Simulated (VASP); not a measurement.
# LuZn (Pm-3m) in VASP: single point with PBEsol

Aim: the single point of LuZn with PBEsol.

All numbers are computed with VASP 6.6.1; they aren't measurements. Logs are shortened: lines on timing, memory, paths and dates and some standing lists are left out, and cuts for length are marked.

## 1. The cell of the first run

It takes space group Pm-3m (No. 221, cubic). The conventional cell has a = 3.426 Å, b = 3.426 Å, c = 3.426 Å, α = 90.00°, β = 90.00°, γ = 90.00°. Within 3.9 Å of Lu (site symmetry m-3m) lie 8 Zn at 2.97 Å and 6 Lu at 3.43 Å. Zn (site symmetry m-3m) has 8 Lu at 2.97 Å and 6 Zn at 3.43 Å within 3.9 Å.

## 2. Single point, PBEsol

The input, INCAR:

```
ALGO = Normal
EDIFF = 1E-6
ENCUT = 600
GGA = PS
GGA_COMPAT = False
ISIF = 2
ISMEAR = 0
LASPH = True
LCHARG = False
LREAL = False
LWAVE = False
NBANDS = 26
NELM = 120
PREC = Accurate
SIGMA = 0.1
```

The input, KPOINTS:

```
k-points
0
Gamma
  7 7 7
```

The input, POSCAR:

```
LuZn
1.0
    3.4262376030      0.0000000000      0.0000000000
    0.0000000000      3.4262376030      0.0000000000
    0.0000000000      0.0000000000      3.4262376030
Lu Zn
1 1
Direct
    0.0000000000      0.0000000000      0.0000000000
    0.5000000000      0.5000000000      0.5000000000
```

Potentials or basis: VASP PAW PBE potentials, release 64 (Lu, Zn).

Launch:

```console
cat potpaw_PBE.64/Lu/POTCAR potpaw_PBE.64/Zn/POTCAR > POTCAR
mpirun -np 1 vasp_std > vasp.out
```

OUTCAR:

```text
EDIFF = 1E-6
   ENCUT = 600
   GGA = PS
   ISIF = 2
   ISMEAR = 0
   LASPH = True
   LREAL = False
   NELM = 120
   PREC = Accurate

 ion  position               nearest neighbor table
   1  0.000  0.000  0.000-   2 2.97   2 2.97   2 2.97   2 2.97   2 2.97   2 2.97   2 2.97   2 2.97

   2  0.500  0.500  0.500-   1 2.97   1 2.97   1 2.97   1 2.97   1 2.97   1 2.97   1 2.97   1 2.97

  LATTYP: Found a simple cubic cell.
 ALAT       =     3.4262376030

  Lattice vectors:

 A1 = (   3.4262376030,   0.0000000000,   0.0000000000)
 A2 = (   0.0000000000,   3.4262376030,   0.0000000000)
 A3 = (   0.0000000000,   0.0000000000,   3.4262376030)

Analysis of symmetry for initial positions (statically):
=====================================================================
 Subroutine PRICEL returns:
 Original cell was already a primitive cell.

 Routine SETGRP: Setting up the symmetry group for a
 simple cubic supercell.

 Subroutine GETGRP returns: Found 48 space group operations
 (whereof 48 operations were pure point group operations)
 out of a pool of 48 trial point group operations.

The static configuration has the point symmetry O_h .

Analysis of symmetry for dynamics (positions and initial velocities):
=====================================================================
 Subroutine PRICEL returns:
 Original cell was already a primitive cell.

 Routine SETGRP: Setting up the symmetry group for a
 simple cubic supercell.

 Subroutine GETGRP returns: Found 48 space group operations
 (whereof 48 operations were pure point group operations)
 out of a pool of 48 trial point group operations.

The dynamic configuration has the point symmetry O_h .

 Subroutine INISYM returns: Found 48 space group operations
 (whereof 48 operations are pure point group operations),
 and found     1 'primitive' translations

----------------------------------------------------------------------------------------

                                     Primitive cell

  volume of cell :      40.2210

  direct lattice vectors                    reciprocal lattice vectors
     3.426237603  0.000000000  0.000000000     0.291865339  0.000000000  0.000000000
     0.000000000  3.426237603  0.000000000     0.000000000  0.291865339  0.000000000
     0.000000000  0.000000000  3.426237603     0.000000000  0.000000000  0.291865339

  length of vectors
     3.426237603  3.426237603  3.426237603     0.291865339  0.291865339  0.291865339

  position of ions in fractional coordinates (direct lattice)
     0.000000000  0.000000000  0.000000000
     0.500000000  0.500000000  0.500000000

  ion indices of the primitive-cell ions
   primitive index   ion index
                 1           1
                 2           2

----------------------------------------------------------------------------------------

 KPOINTS: k-points

Automatic generation of k-mesh.
 Grid dimensions read from file:
 generate k-points for:    7    7    7

 Generating k-lattice:

  Cartesian coordinates                     Fractional coordinates (reciprocal lattice)
     0.041695048  0.000000000  0.000000000     0.142857143  0.000000000  0.000000000
     0.000000000  0.041695048  0.000000000     0.000000000  0.142857143  0.000000000
     0.000000000  0.000000000  0.041695048     0.000000000  0.000000000  0.142857143

  Length of vectors
     0.041695048  0.041695048  0.041695048

  Shift w.r.t. Gamma in fractional coordinates (k-lattice)
     0.000000000  0.000000000  0.000000000

 Subroutine IBZKPT returns following result:
 ===========================================

 Found     20 irreducible k-points:

 Following reciprocal coordinates:
            Coordinates               Weight
  0.000000  0.000000  0.000000      1.000000
  0.142857  0.000000  0.000000      6.000000
  0.285714  0.000000  0.000000      6.000000
  0.428571  0.000000  0.000000      6.000000
  0.142857  0.142857  0.000000     12.000000
  0.285714  0.142857  0.000000     24.000000
[... 12 lines left out ...]
  0.428571  0.428571  0.285714     24.000000
  0.428571  0.428571  0.428571      8.000000
   k-points           NKPTS =     20   k-points in BZ     NKDIM =     20   number of bands    NBANDS=     26
   number of dos      NEDOS =    301   number of ions     NIONS =      2
   total plane-waves  NPLWV =  21952
   dimension x,y,z NGX =    28 NGY =   28 NGZ =   28
   dimension x,y,z NGXF=    56 NGYF=   56 NGZF=   56
   ions per type =               1   1
   NGX,Y,Z   is equivalent  to a cutoff of  13.59, 13.59, 13.59 a.u.
   NGXF,Y,Z  is equivalent  to a cutoff of  27.17, 27.17, 27.17 a.u.
 SYSTEM =  unknown system
   PREC   = accura    normal or accurate (medium, high low for compatibility)
   ISTART =      0    job   : 0-new  1-cont  2-samecut
   ICHARG =      2    charge: 1-file 2-atom 10-const
   ISPIN  =      1    spin polarized calculation?
   LNONCOLLINEAR =      F non collinear calculations
   LSORBIT =      F    spin-orbit coupling
   LASPH  =      T    aspherical Exc in radial PAW
   ENCUT  =  600.0 eV  44.10 Ry    6.64 a.u.   6.84  6.84  6.84*2*pi/ulx,y,z
   NELM   =    120;   NELMIN=  2; NELMDL= -5     # of ELM steps
   EDIFF  = 0.1E-05   stopping-criterion for ELM
   LREAL  =      F    real-space projection
   EDIFFG = 0.1E-04   stopping-criterion for IOM
   NSW    =      0    number of steps for IOM
   IBRION =     -1    ionic relax: 0-MD 1-quasi-New 2-CG
   NFREE  =      0    steps in history (QN), initial steepest desc. (CG)
   ISIF   =      2    stress and relaxation
   ISYM   =      2    0-nonsym 1-usesym 2-fastsym
   POTIM  = 0.5000    time-step for ionic-motion
   TEBEG  =    0.0;   TEEND  =   0.0 temperature during run
   PSTRESS=    0.0 pullay stress
   NELECT =      37.0000    total number of electrons
   NUPDOWN=      -1.0000    fix difference up-down
   EMIN   =  10.00;   EMAX   =-10.00  energy-range for DOS
   EFERMI =   0.00;   METHOD = LEGACY
   ISMEAR =     0;   SIGMA  =   0.10  broadening in eV -4-tet -1-fermi 0-gaus
   EFERMI_NEDOS =   21; number of points for ismear=-14 and -15
   IALGO  =     38    algorithm
   IMIX   =      4    mixing-type and parameters
     AMIX     =   0.40;   BMIX     =  1.00
     AMIX_MAG =   1.60;   BMIX_MAG =  1.00
  volume/ion in A,a.u.               =      20.11       135.71
  Fermi-wavevector in a.u.,A,eV,Ry     =   1.592177  3.008778 34.491131  2.535027
  Thomas-Fermi vector in A             =   2.690602
   LORBIT       =      0    0 simple, 1 ext, 2 COOP (PROOUT), +10 PAW based schemes
   GGA     = PS    functional components
   LHFCALC =     F    Hartree Fock is set to
   AEXX    =    0.0000 exact exchange contribution
   IVDW    =     0    specifies the selected vdW correction
   LEPSILON=     F    determine dielectric tensor
   LRPA    =     F    only Hartree local field effects (RPA)
 non-spin polarized calculation
 Gauss-broadening in eV      SIGMA  =   0.10
  energy-cutoff  :      600.00
  volume of cell :       40.22
 maximum number of plane-waves:      1357
 NGX is ok and might be reduce to    28
   NGX = 13   NGY = 13   NGZ = 13

 number of electron      36.9999990 magnetization

 Free energy of the ion-electron system (eV)
  ---------------------------------------------------
  ext. energy  EPLUGINS =         0.00000000
  ---------------------------------------------------
  free energy    TOTEN  =        -7.22825212 eV

  energy without entropy =       -7.22163948  energy(sigma->0) =       -7.22494580

 E-fermi :   2.7214     XC(G=0): -11.6109

 val. band max:        2.6158216684   @ k =   0.1429   0.0000   0.0000
 cond. band min:       2.7289606529   @ k =   0.1429   0.1429   0.0000
 fundamental gap:      0.1131389845
 Fermi energy:         2.7214248484

 k-point     1 :       0.0000    0.0000    0.0000
  band No.  band energies     occupation
      1     -53.4964      2.00000
      2     -24.0470      2.00000
      3     -24.0470      2.00000
      4     -24.0470      2.00000
      5      -5.3732      2.00000
      6      -4.5453      2.00000
[... 18 lines left out ...]
     25       7.9376      0.00000
     26      11.9691      0.00000

 k-point     2 :       0.1429    0.0000    0.0000
  band No.  band energies     occupation
      1     -53.4943      2.00000
      2     -24.1071      2.00000
      3     -24.0421      2.00000
      4     -24.0421      2.00000
      5      -5.0348      2.00000
      6      -4.5307      2.00000
[... 18 lines left out ...]
     25       9.6645      0.00000
     26      13.0972      0.00000

 k-point     3 :       0.2857    0.0000    0.0000
  band No.  band energies     occupation
      1     -53.4894      2.00000
      2     -24.2394      2.00000
      3     -24.0308      2.00000
      4     -24.0308      2.00000
      5      -4.4981      2.00000
      6      -4.4397      2.00000
[... 18 lines left out ...]
     25      11.5187      0.00000
     26      12.6208      0.00000

 k-point     4 :       0.4286    0.0000    0.0000
  band No.  band energies     occupation
      1     -53.4855      2.00000
      2     -24.3428      2.00000
      3     -24.0218      2.00000
      4     -24.0218      2.00000
      5      -4.4719      2.00000
      6      -4.3503      2.00000
[... 18 lines left out ...]
     25      13.4682      0.00000
     26      13.4755      0.00000
[... 380 lines left out ...]
      1     -53.4720      2.00000
      2     -24.2916      2.00000
      3     -24.1851      2.00000
      4     -24.1796      2.00000
      5      -4.4843      2.00000
      6      -4.3920      2.00000
[... 18 lines left out ...]
     25      12.3451      0.00000
     26      12.6504      0.00000

 k-point    19 :       0.4286    0.4286    0.2857
  band No.  band energies     occupation
      1     -53.4682      2.00000
      2     -24.2790      2.00000
      3     -24.2775      2.00000
      4     -24.1710      2.00000
      5      -4.4831      2.00000
      6      -4.4066      2.00000
[... 18 lines left out ...]
     25      10.8939      0.00000
     26      13.5891      0.00000

 k-point    20 :       0.4286    0.4286    0.4286
  band No.  band energies     occupation
      1     -53.4645      2.00000
      2     -24.2670      2.00000
      3     -24.2654      2.00000
      4     -24.2654      2.00000
      5      -4.4395      2.00000
      6      -4.4146      2.00000
[... 18 lines left out ...]
     25      10.5143      0.00000
     26      12.2630      0.00000

------------------------ aborting loop because EDIFF is reached ----------------------------------------

  FORCE on cell =-STRESS in cart. coord.  units (eV):
  Direction    XX          YY          ZZ          XY          YZ          ZX
  --------------------------------------------------------------------------------------
  -------------------------------------------------------------------------------------
  Total        0.0836197      0.0836197      0.0836197     -0.0000000     -0.0000000      0.0000000
  in kB        3.3309387      3.3309387      3.3309387     -0.0000000     -0.0000000      0.0000000
  external PRESSURE =       3.3309387 kB  Pullay stress =       0.0000000 kB

 VOLUME and BASIS-vectors are now :
 -----------------------------------------------------------------------------
  energy-cutoff  :      600.00
  volume of cell :       40.22
      direct lattice vectors                 reciprocal lattice vectors
     3.426237603  0.000000000  0.000000000     0.291865339  0.000000000  0.000000000
     0.000000000  3.426237603  0.000000000     0.000000000  0.291865339  0.000000000
     0.000000000  0.000000000  3.426237603     0.000000000  0.000000000  0.291865339

 POSITION                                       TOTAL-FORCE (eV/Angst)
 -----------------------------------------------------------------------------------
      0.00000      0.00000      0.00000         0.000000      0.000000      0.000000
      1.71312      1.71312      1.71312         0.000000      0.000000      0.000000
 -----------------------------------------------------------------------------------
    total drift:                               -0.000000      0.000000      0.000000

  FREE ENERGIE OF THE ION-ELECTRON SYSTEM (eV)
  ---------------------------------------------------
  free  energy   TOTEN  =        -7.2282521218 eV

  energy  without entropy=       -7.2216394819  energy(sigma->0) =       -7.22494580
```

It took 17 s on 1 thread of Intel Xeon 8481C, shared host; peak memory 0.18 GiB.

What came out:

```yaml
Free_energy: -7.2283 eV
Pressure: 0.3 GPa
Band_gap_on_the_k_mesh: zero (an odd number of electrons rules out a gap without spin polarisation)
```

Caveat: the PAW data sets were made with another functional, which shifts forces and pressure a little; spin-orbit coupling is left out, which moves the levels of the heavy elements.

The gap in the log of VASP goes by the Fermi energy; the results here count the filled bands.